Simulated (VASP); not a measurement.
OSZICAR of a VASP run on InN (space group P6_3mc):

### OSZICAR
```
       N       E                     dE             d eps       ncg     rms          rms(c)
DAV:   1     0.315398464204E+03    0.31540E+03   -0.15880E+04  1056   0.192E+03
DAV:   2     0.126273940079E+02   -0.30277E+03   -0.29453E+03  1140   0.432E+02
DAV:   3    -0.260692732305E+02   -0.38697E+02   -0.38191E+02  1446   0.170E+02
DAV:   4    -0.270955638366E+02   -0.10263E+01   -0.10220E+01  1294   0.304E+01
DAV:   5    -0.271261462121E+02   -0.30582E-01   -0.30576E-01  1106   0.491E+00    0.134E+01
DAV:   6    -0.231390553673E+02    0.39871E+01   -0.17800E+01  1736   0.575E+01    0.100E+01
DAV:   7    -0.232066406407E+02   -0.67585E-01   -0.19110E+00  1104   0.111E+01    0.325E+00
DAV:   8    -0.231602294487E+02    0.46411E-01   -0.14229E-01   690   0.465E+00
   1 F= -.23160229E+02 E0= -.23160487E+02  d E =0.772413E-03
```

Task: Which electronic solver shows in the log?

Result: It is blocked Davidson (ALGO = Normal, or the opening steps of other solvers). The INCAR had ALGO = Normal.

Task: Can the final energy be trusted as converged?

Result: Only loosely. The run met its threshold, but that threshold is coarse: the last electronic step still changed the energy by 0.46411E-01 eV. A tighter EDIFF is needed before the energy is used for small differences. It stopped with EDIFF = 1E-01, NELM = 100 (PBEsol GGA, plane waves, VASP's PBE PAW potentials (set 64)).

The structure comes from a computed database's InN entry; how it stands against other phases isn't given here. The cell was not relaxed at this level. The run is one of a series of settings (EDIFF = 1E-01 against the base run), some of them coarse on purpose.
